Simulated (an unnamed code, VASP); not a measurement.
# NiTe2: VASP beside the unnamed code, part 2 of 2

One calculation is typed for both programs; each brings its own data sets. How far apart do they land? Of the first pair: The structure shown is the start of the unnamed-code relaxation below; VASP solves that cell, so the two are compared at the walk's first step.

VASP 6.6.1 and the unnamed code.

So far: Set-up; the unnamed code: relaxation, PBEsol; VASP: single point, PBEsol, start cell, pair 1.

## Step 3: VASP: single point, PBEsol, start cell, pair 1 (continued)

Level of this step: PBEsol, no spin polarisation; plane waves and PAW (Ni, Te) (VASP).

Numbers of over 12 decimals in the logs are rounded to 6 here.

From OUTCAR (step 3):

```text
ion  position               nearest neighbor table
   1  0.000  0.000  0.329-   3 2.54   2 2.54   3 2.54   2 2.54   3 2.54   2 2.54
   2  0.333  0.667  0.377-   1 2.54   1 2.54   1 2.54   3 3.59   3 3.59   3 3.59
   3  0.667  0.333  0.281-   1 2.54   1 2.54   1 2.54   2 3.59   2 3.59   2 3.59

  LATTYP: Found a hexagonal cell.
 ALAT       =     3.5990480000
 C/A-ratio  =     8.4533465516

 Subroutine GETGRP returns: Found 12 space group operations
 (whereof  6 operations were pure point group operations)

The static configuration has the point symmetry C_3v.
 The point group associated with its full space group is D_3d.

 Found     27 irreducible k-points:

   k-points           NKPTS =     27   k-points in BZ     NKDIM =     27   number of bands    NBANDS=     17

   dimension x,y,z NGX =    28 NGY =   28 NGZ =  240
   dimension x,y,z NGXF=    56 NGYF=   56 NGZF=  480

   ENCUT  =  520.0 eV  38.22 Ry    6.18 a.u.   6.69  6.69 56.57*2*pi/ulx,y,z

   NELECT =      22.0000    total number of electrons

 k-points in reciprocal lattice and weights: Automatic mesh
   0.00000000  0.00000000  0.00000000       0.004
   0.06666667 -0.00000000  0.00000000       0.027
   0.13333333  0.00000000  0.00000000       0.027
   0.20000000  0.00000000  0.00000000       0.027
   0.26666667  0.00000000  0.00000000       0.027
   0.33333333  0.00000000  0.00000000       0.027
   0.40000000  0.00000000  0.00000000       0.027
   0.46666667  0.00000000  0.00000000       0.027
   0.06666667  0.06666667  0.00000000       0.027
[...]
0.33333333  0.26666667  0.00000000       0.053
   0.33333333  0.33333333  0.00000000       0.009

 dipolmoment           0.000000      0.000000      0.000008 electrons x Angstroem

 average (electrostatic) potential at core
       1 -93.6951       2 -96.6459       3 -96.6459

 E-fermi :  -2.0835

 k-point     1 :       0.0000    0.0000    0.0000
  band No.  band energies     occupation
    ...
      5      -5.4926      2.00000
      6      -4.4549      2.00000
      7      -4.4549      2.00000
      8      -4.0100      2.00000
      9      -3.4004      2.00000
     10      -0.9648      0.00000
     11      -0.9648      0.00000
     12       0.1423      0.00000
     13       0.1423      0.00000
     14       1.8054      0.00000
    ...

 k-point     2 :       0.0667   -0.0000    0.0000
  band No.  band energies     occupation
    ...
      5      -5.4826      2.00000
      6      -4.4907      2.00000
      7      -4.4700      2.00000
      8      -4.0304      2.00000
      9      -3.3061      2.00000
     10      -1.3922      0.00000
     11      -1.1056      0.00000
     12      -0.2587      0.00000
     13       0.0943      0.00000
     14       1.8886      0.00000
    ...

 k-point     3 :       0.1333    0.0000    0.0000
  band No.  band energies     occupation
    ...
      6      -4.6368      2.00000
      7      -4.5072      2.00000
      8      -4.0993      2.00000
      9      -3.0830      2.00000
     10      -2.2783      1.99411
     11      -1.4696      0.00000
     12      -1.0699      0.00000
     13      -0.0285      0.00000
     14       2.1048      0.00000
     15       2.4233      0.00000
    ...

  Total        0.2088320      0.2088320     -0.5000558      0.0000000      0.0000000      0.0000000
  in kB        0.9803595      0.9803595     -2.3475067      0.0000000      0.0000000      0.0000000
  external PRESSURE =      -0.1289292 kB  Pullay stress =       0.0000000 kB

  energy-cutoff  :      520.00
  volume of cell :      341.29
      direct lattice vectors                 reciprocal lattice vectors
     3.599048000  0.000000000  0.000000000     0.277851254  0.160417496  0.000000000
    -1.799524000  3.116867000  0.000000000     0.000000000  0.320834992  0.000000000
     0.000000000  0.000000000 30.424000000     0.000000000  0.000000000  0.032868788

 POSITION                                       TOTAL-FORCE (eV/Angst)
 -----------------------------------------------------------------------------------
      0.00000      0.00000     10.00000        -0.000000      0.000000      0.000000
     -0.00000      2.07791     11.46240        -0.000000      0.000000     -0.169190
      1.79952      1.03896      8.53760         0.000000     -0.000000      0.169190
 -----------------------------------------------------------------------------------
    total drift:                               -0.000000     -0.000000      0.000269

  FREE ENERGIE OF THE ION-ELECTRON SYSTEM (eV)
  ---------------------------------------------------
  free  energy   TOTEN  =       -13.5738508774 eV

  energy  without entropy=      -13.5643340390  energy(sigma->0) =      -13.56909246

 vacuum level on the upper side and lower side of the slab         2.514         2.513

 total charge
# of ion       s       p       d       tot
------------------------------------------
    1        0.464   0.551   8.404   9.419
    2        1.397   1.891   0.056   3.344
    3        1.397   1.891   0.056   3.344
--------------------------------------------------
tot          3.259   4.333   8.516  16.107

[... 3 further parts left out ...]
```

This run has no spin polarisation, so a moment on Ni, if there is one, isn't seen.

## Step 4: Comparison

Known differences besides the potentials themselves: the unnamed code cuts the interaction across the vacuum, VASP repeats the sheet with a dipole correction (LDIPOL); the data sets hold 50 valence electrons in the unnamed code (on its default PAW (the set named soft_2) files) and 22 in VASP; the cutoff is 420 eV in the unnamed code and 520 eV in VASP; the unnamed code makes its cores anew for this functional, VASP keeps those of its PBE data sets. Total energies have different zeros and are not compared.

Forces (eV/Å; atoms numbered as in POSCAR):

| atom | unnamed code x, y, z | VASP x, y, z |
| --- | --- | --- |
| Ni1 | 0.000, 0.000, 0.000 | 0.000, 0.000, 0.000 |
| Te2 | 0.000, 0.000, -0.187 | 0.000, 0.000, -0.169 |
| Te3 | 0.000, 0.000, 0.187 | 0.000, 0.000, 0.169 |

The forces differ by 8.3 meV/Å r.m.s., which is 10.4 % of the r.m.s. force of 0.080 eV/Å (both taken over all components). Where the cell holds vacuum, a pressure given here is an average over it and none of the material.

## Step 5: unnamed code: relaxation, PBEsol

This run makes the geometry at which the two programs are then compared.

The structure compared here is the end of the unnamed-code relaxation.

This is the run of step 2 again, met here at its other cell.

## Step 6: VASP: single point, PBEsol, relaxed cell, pair 2

The same cell, functional, mesh and smearing now go to VASP, with its own data sets.

Input file INCAR:

```
SYSTEM = NiTe2
PREC = Accurate
ENCUT = 520
EDIFF = 1E-06
NELM = 120
ISMEAR = 0
SIGMA = 0.1
LREAL = .FALSE.
ALGO = Normal
GGA = PS
NBANDS = 17
LASPH = .TRUE.
LORBIT = 11
LWAVE = .FALSE.
LCHARG = .FALSE.
ISIF = 2
LDIPOL = .TRUE.
IDIPOL = 3
DIPOL = 0.5 0.5 0.329
LVHAR = .TRUE.
GGA_COMPAT = .FALSE.
NELMDL = -8
KPAR = 2
```

Input file POSCAR:

```
NiTe2
1.0
    3.6774082526      0.0000000000      0.0000000000
   -1.8387041263      3.1847289668      0.0000000000
    0.0000000000      0.0000000000     30.4240000000
Ni Te
1 2
Direct
    0.0000000000      0.0000000000      0.3286878780
    0.3333333333      0.6666666667      0.3742199330
    0.6666666667      0.3333333333      0.2831558230
```

Input file KPOINTS:

```
Automatic mesh
0
Gamma
15 15 1
0 0 0
```

The projector-augmented-wave data sets are Ni and Te (PBE family, release 64).

Run with:

```bash
mpirun -np 2 vasp_std
```

The program printed:

```text
[banner, memory and clock lines left out]
running    2 mpi-ranks, on    1 nodes
[...]
[... a notice as in an earlier step ...]

 LDA part: xc-table for (Slater+PW92), standard interpolation
 POSCAR, INCAR and KPOINTS ok, starting setup
[...]
entering main loop
       N       E                     dE             d eps       ncg     rms          rms(c)
DAV:   1     0.139829383415E+03    0.13983E+03   -0.68074E+03   918   0.904E+02
DAV:   2    -0.120381880161E+01   -0.14103E+03   -0.13525E+03  1215   0.204E+02
DAV:   3    -0.145362148826E+02   -0.13332E+02   -0.13191E+02  1149   0.682E+01
DAV:   4    -0.150069042833E+02   -0.47069E+00   -0.44717E+00  1474   0.133E+01
[...]
DAV:  26    -0.135982573556E+02   -0.21490E-05   -0.60819E-08   881   0.263E-03    0.839E-04
DAV:  27    -0.135982585678E+02   -0.12122E-05   -0.30809E-08   905   0.133E-03    0.102E-03
DAV:  28    -0.135982590826E+02   -0.51476E-06   -0.66580E-09   957   0.647E-04
   1 F= -.13598259E+02 E0= -.13593929E+02  d E =-.865929E-02
```

Parts of OUTCAR (step 6):

```text
  Total        0.0131170      0.0131170      0.0205269     -0.0000000     -0.0000000      0.0000000
  in kB        0.0589811      0.0589811      0.0923005     -0.0000000     -0.0000000      0.0000000
  external PRESSURE =       0.0700876 kB  Pullay stress =       0.0000000 kB

 POSITION                                       TOTAL-FORCE (eV/Angst)
 -----------------------------------------------------------------------------------
      0.00000      0.00000     10.00000         0.000000      0.000000     -0.000000
     -0.00000      2.12315     11.38527         0.000000      0.000000      0.009371
      1.83870      1.06158      8.61473        -0.000000      0.000000     -0.009371
 -----------------------------------------------------------------------------------
    total drift:                               -0.000000      0.000000      0.000145

  FREE ENERGIE OF THE ION-ELECTRON SYSTEM (eV)
  ---------------------------------------------------
  free  energy   TOTEN  =       -13.5982590826 eV

  energy  without entropy=      -13.5895997952  energy(sigma->0) =      -13.59392944

[... 1 part as in an earlier step ...]

[... 2 further parts left out ...]
[key lines of the parts left out:]
E-fermi :  -2.1351
```

The run ends at a pressure of 0.01 GPa, with forces up to 0.0094 eV/Å.

## Step 7: Comparison

What differs besides the data sets and the points named for the pairs above, as far as they apply: the data sets hold 50 valence electrons in the unnamed code (on its default PAW (the set named soft_2) files) and 22 in VASP. Total energies have different zeros and are not compared.

The largest component of a force difference here is 9 meV/Å. Where the cell holds vacuum, a pressure given here is an average over it and none of the material.

## Step 8: Outcome

```json
{
 "r.m.s. force difference (single point, PBEsol, start cell, pair 1)": "8.3 meV/Å",
 "r.m.s. force difference (single point, PBEsol, relaxed cell, pair 2)": "4.4 meV/Å"
}
```

What this shows: The r.m.s. force difference is 8.3 meV/Å (single point, PBEsol, start cell, pair 1), within the 12 meV/Å picked in this series as the mark of a large difference. The data sets hold unlike numbers of valence electrons (50 in the unnamed code and 22 in VASP), so part of the differences may come from the potentials. How closely two codes agree says nothing of how well the functional describes the real material.

[Lines on the potential files, build, host, timing and source positions are cut from VASP's logs without a mark.]

[Logs are printed without paths, hosts, clocks, repeated set-up lines and the standing remarks that a program may print on its own settings, such as how far it seeks lower states.]

[Hosts, paths, dates, database ids (printed as entryN), source tags and the programs' standing remarks are cut or masked in the printed files.]

[VASP runs that did not converge can be left out without a line of their own.]
